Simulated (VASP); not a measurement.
Computed with PBE GGA, VASP's PBE PAW potentials (set 64) (plane waves; VASP).

The input files of a VASP run:

KPOINTS:
```
Automatic
0
gamma
  8 8 8
```

### INCAR
```
SYSTEM = Mg2Ge
PREC = Accurate
ENCUT = 480
EDIFF = 1E-7
NELM = 100
ALGO = Normal
LREAL = .FALSE.
LASPH = .TRUE.
ISMEAR = 0
SIGMA = 0.05
GGA = PE
LMAXMIX = 4
LWAVE = .FALSE.
LCHARG = .FALSE.
ISIF = 2
```

### POSCAR
```
Mg2Ge
1
   -0.0000000000     3.2044192910     3.2044192910
    3.2044192910    -0.0000000000     3.2044192910
    3.2044192910     3.2044192910     0.0000000000
Mg Ge
2 1
Direct
  0.2500000000   0.2500000000   0.2500000000
  0.7500000000   0.7500000000   0.7500000000
  0.9687930976  -0.0312069024   0.0312069024
```

POTCAR, in this order: Mg Ge_d (PBE.64 set). Program: vasp_std.

The run wrote:

**OUTCAR**
```
 ion  position               nearest neighbor table
   1  0.250  0.250  0.250-   3 2.66   3 2.66   3 2.90   3 2.90   2 3.20   2 3.20   2 3.20   2 3.20
                             2 3.20   2 3.20
   2  0.750  0.750  0.750-   3 2.66   3 2.66   3 2.90   3 2.90   1 3.20   1 3.20   1 3.20   1 3.20
                             1 3.20   1 3.20
   3  0.969  0.969  0.031-   2 2.66   2 2.66   1 2.66   1 2.66   1 2.90   1 2.90   2 2.90   2 2.90
  LATTYP: Found a face centered cubic cell.
 ALAT       =     6.4088385820
 Subroutine PRICEL returns:
 Original cell was already a primitive cell.
 Subroutine GETGRP returns: Found  8 space group operations
The static configuration has the point symmetry C_4v.
The dynamic configuration has the point symmetry C_4v.
 Subroutine INISYM returns: Found  8 space group operations
 Subroutine IBZKPT returns following result:
 Found     59 irreducible k-points:

 Following reciprocal coordinates:
            Coordinates               Weight
  0.000000  0.000000  0.000000      1.000000
  0.125000  0.000000  0.000000      8.000000
  0.250000  0.000000  0.000000      8.000000
  0.375000  0.000000  0.000000      8.000000
  0.500000  0.000000  0.000000      4.000000
  0.125000  0.125000  0.000000      2.000000
  0.000000  0.125000  0.125000      4.000000
  0.250000  0.125000  0.000000      8.000000
  0.000000  0.250000  0.125000     16.000000
  0.375000  0.125000  0.000000      8.000000
  0.000000  0.375000  0.125000     16.000000
  0.500000  0.125000  0.000000      8.000000
  0.000000  0.500000  0.125000     16.000000
 -0.375000  0.125000  0.000000      8.000000
  0.000000 -0.375000  0.125000     16.000000
 -0.250000  0.125000  0.000000      8.000000
  0.000000 -0.250000  0.125000     16.000000
 -0.125000  0.125000  0.000000      4.000000
  0.000000 -0.125000  0.125000      8.000000
  0.250000  0.250000  0.000000      2.000000
  0.000000  0.250000  0.250000      4.000000
  0.375000  0.250000  0.000000      8.000000
  0.000000  0.375000  0.250000     16.000000
  0.500000  0.250000  0.000000      8.000000
  0.000000  0.500000  0.250000     16.000000
 -0.375000  0.250000  0.000000      8.000000
  0.000000 -0.375000  0.250000     16.000000
 -0.250000  0.250000  0.000000      4.000000
  0.000000 -0.250000  0.250000      8.000000
  0.375000  0.375000  0.000000      2.000000
  0.000000  0.375000  0.375000      4.000000
  0.500000  0.375000  0.000000      8.000000
  0.000000  0.500000  0.375000     16.000000
 -0.375000  0.375000  0.000000      4.000000
  0.000000 -0.375000  0.375000      8.000000
  0.500000  0.500000  0.000000      1.000000
  0.000000  0.500000  0.500000      2.000000
  0.375000  0.250000  0.125000      8.000000
  0.125000  0.375000  0.250000      8.000000
  0.250000  0.125000  0.375000      8.000000
   k-points           NKPTS =     59   k-points in BZ     NKDIM =     59   number of bands    NBANDS=     13
   number of dos      NEDOS =    301   number of ions     NIONS =      3
   total plane-waves  NPLWV =  32768
   dimension x,y,z NGX =    32 NGY =   32 NGZ =   32
   dimension x,y,z NGXF=    64 NGYF=   64 NGZF=   64
   ions per type =               2   1
   PREC   = accura    normal or accurate (medium, high low for compatibility)
   ISTART =      0    job   : 0-new  1-cont  2-samecut
   ICHARG =      2    charge: 1-file 2-atom 10-const
   ISPIN  =      1    spin polarized calculation?
   LNONCOLLINEAR =      F non collinear calculations
   LSORBIT =      F    spin-orbit coupling
   INIWAV =      1    electr: 0-lowe 1-rand  2-diag
   ENCUT  =  480.0 eV  35.28 Ry    5.94 a.u.   8.10  8.10  8.10*2*pi/ulx,y,z
   NELM   =    100;   NELMIN=  2; NELMDL= -5     # of ELM steps
   EDIFF  = 0.1E-06   stopping-criterion for ELM
...
```

File OSZICAR:
```
       N       E                     dE             d eps       ncg     rms          rms(c)
DAV:   1     0.775172009289E+02    0.77517E+02   -0.81211E+03  1544   0.243E+03
DAV:   2     0.701751141052E+00   -0.76815E+02   -0.74468E+02  1579   0.400E+02
DAV:   3    -0.849939473214E+01   -0.92011E+01   -0.91461E+01  1919   0.986E+01
DAV:   4    -0.875592642945E+01   -0.25653E+00   -0.25646E+00  1804   0.176E+01
DAV:   5    -0.876186034818E+01   -0.59339E-02   -0.59337E-02  2009   0.287E+00    0.328E+00
DAV:   6    -0.834593286881E+01    0.41593E+00   -0.59990E-01  1914   0.439E+00    0.171E+00
DAV:   7    -0.826273871730E+01    0.83194E-01   -0.29280E-01  1924   0.379E+00    0.543E-01
DAV:   8    -0.826347419202E+01   -0.73547E-03   -0.18336E-02  1879   0.234E+00    0.128E-01
DAV:   9    -0.826338080300E+01    0.93389E-04   -0.14344E-03  1984   0.725E-01    0.284E-02
DAV:  10    -0.826339956290E+01   -0.18760E-04   -0.94590E-05  1669   0.797E-02    0.115E-02
DAV:  11    -0.826340566336E+01   -0.61005E-05   -0.14659E-05  1799   0.456E-02    0.383E-03
DAV:  12    -0.826340586123E+01   -0.19787E-06   -0.24803E-06  1984   0.183E-02    0.136E-03
DAV:  13    -0.826340571267E+01    0.14856E-06   -0.19631E-07  1605   0.416E-03    0.418E-04
DAV:  14    -0.826340565451E+01    0.58159E-07   -0.14375E-08   982   0.120E-03
   1 F= -.82634057E+01 E0= -.82633941E+01  d E =-.230099E-04
```

OUTCAR:
```
------------------------ aborting loop because EDIFF is reached ----------------------------------------
  FORCE on cell =-STRESS in cart. coord.  units (eV):
  Direction    XX          YY          ZZ          XY          YZ          ZX
  --------------------------------------------------------------------------------------
  Total        0.3909828      0.3909828      0.1782433      0.0000000      0.0000000      0.0000000
  in kB        9.5189764      9.5189764      4.3395608      0.0000000      0.0000000      0.0000000
  external PRESSURE =       7.7925045 kB  Pullay stress =       0.0000000 kB
  volume of cell :       65.81
      direct lattice vectors                 reciprocal lattice vectors
     0.000000000  3.204419291  3.204419291    -0.156034512  0.156034512  0.156034512
     3.204419291  0.000000000  3.204419291     0.156034512 -0.156034512  0.156034512
     3.204419291  3.204419291  0.000000000     0.156034512  0.156034512 -0.156034512
 POSITION                                       TOTAL-FORCE (eV/Angst)
 -----------------------------------------------------------------------------------
      1.60221      1.60221      1.60221        -0.000000     -0.000000     -0.466845
      4.80663      4.80663      4.80663         0.000000      0.000000     -0.466845
      3.20442      3.20442      6.20884         0.000000      0.000000      0.933689
 -----------------------------------------------------------------------------------
    total drift:                                0.000000      0.000000     -0.000021
  FREE ENERGIE OF THE ION-ELECTRON SYSTEM (eV)
  ---------------------------------------------------
  free  energy   TOTEN  =        -8.2634056545 eV

  energy  without entropy=       -8.2633826446  energy(sigma->0) =       -8.26339415
```
(Selected blocks of OUTCAR.)

The compound is Mg2Ge in the antifluorite structure. This cell was strained or had an atom moved on purpose.
